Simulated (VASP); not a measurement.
**Sn2H3Br: relaxation of cell and atoms with PBE**

Sn2H3Br:

```
Sn H Br
1.0
     4.23720    0.00000    0.00000
    -2.11860    3.66952    0.00000
     0.00000    0.00000    7.18529
Sn H Br
2 3 1
Direct
  0.33333 0.66667 0.80057
  0.66667 0.33333 0.19943
  0.33333 0.66667 0.14550
  0.66667 0.33333 0.85450
  0.00000 0.00000 0.00000
  0.00000 0.00000 0.50000
```

The cell was built by a generator and needn't be a form met in nature.

* Program: VASP 6.6.1
* Task: relaxation of cell and atoms
* Functional: PBE
* Potentials or basis: VASP PAW PBE potentials, release 64 (Sn_d, H, Br)
* Cutoff: 520 eV
* k mesh: 4 × 4 × 2
* Occupations: gaussian, width 0.15 eV
* Spin: no spin polarisation
* Further INCAR settings: PREC = Normal; ALGO = Fast; EDIFF = 0.0001; IBRION = 2; EDIFFG = -0.08; NSW = 24; ISIF = 3

| Item | Value |
| --- | --- |
| Relaxed volume | 17.24 Å³/atom |
| Relaxed cell | a = 4.072 Å, b = 4.072 Å, c = 7.203 Å, α = 90.00°, β = 90.00°, γ = 120.00° |
| Space group after relaxing (to 0.05 Å) | P-3m1 (No. 164) |
| Energy gained by relaxing | 69.3 meV/atom |
| Ionic steps | 18 |
| Pressure after relaxing | 0.1 GPa |
| Largest force after relaxing | 0.075 eV/Å |
| Band gap on the k mesh | none (metal or under the smearing width) |

Forces on the atoms (eV/Å):
```
Sn   0.000  0.000  0.060
Sn   0.000  0.000 -0.060
H    0.000  0.000  0.075
H    0.000  0.000 -0.075
H    0.000  0.000  0.000
Br   0.000  0.000  0.000
```

Stress tensor (GPa, compression positive):
```
 0.36  0.00  0.00
 0.00  0.36  0.00
 0.00  0.00 -0.48
```

The path:
```csv
step,energy change (eV),largest force (eV/Å),pressure (GPa),volume (Å³)
1,0.0000,1.1390,-4.43,111.72
2,-0.2782,0.7471,-1.87,103.61
3,-0.3479,0.4271,-0.12,98.96
4,-0.3497,0.2583,1.62,96.91
5,-0.3513,0.4106,0.69,97.81
6,-0.3512,0.2982,1.20,97.55
7,-0.3719,0.1711,0.80,98.50
8,-0.3787,0.1778,0.74,99.07
9,-0.3798,0.2888,0.58,100.22
10,-0.3813,0.1820,0.43,99.66
11,-0.3813,0.2040,0.25,99.81
12,-0.3813,0.1829,0.64,99.71
13,-0.3813,0.1810,0.60,99.76
14,-0.3900,0.1984,-0.06,101.36
15,-0.3907,0.2067,-0.65,102.37
16,-0.3981,0.1889,-0.61,102.47
17,-0.4148,0.1262,-0.62,102.80
18,-0.4156,0.0751,0.08,103.42
```

Final structure:
```
Sn H Br
1.0
     4.07178    0.00000    0.00000
    -2.03589    3.52627    0.00000
     0.00000    0.00000    7.20300
Sn H Br
2 3 1
Direct
  0.33333 0.66667 0.82148
  0.66667 0.33333 0.17852
  0.33333 0.66667 0.10739
  0.66667 0.33333 0.89261
  0.00000 0.00000 0.00000
  0.00000 0.00000 0.50000
```

Levels at points of the mesh, in eV from the Fermi level:
| k point | band 17 | band 18 | band 19 | band 20 | band 21 | band 22 |
| --- | --- | --- | --- | --- | --- | --- |
| (0.00, 0.00, 0.00) | -1.96 | -1.53 | 0.00 | 1.83 | 1.83 | 3.48 |
| (0.50, 0.00, 0.00) | -2.94 | -1.96 | -1.39 | 0.49 | 1.89 | 2.37 |
| (0.00, 0.00, 0.50) | -1.66 | -0.32 | 0.86 | 2.05 | 2.05 | 2.58 |
| (0.50, 0.00, 0.50) | -2.87 | -2.52 | -1.82 | 0.00 | 0.59 | 3.22 |

It took 3.2 min on 1 thread of AMD EPYC 7R43 64-Core Processor (Zen 3) (shared host), peak memory 0.14 GiB.

Caveat: the k mesh is coarse (spacing up to 0.44 Å⁻¹), so the values aren't converged; the relaxation stopped at a loose force limit of 0.08 eV/Å, so its end isn't a converged minimum.
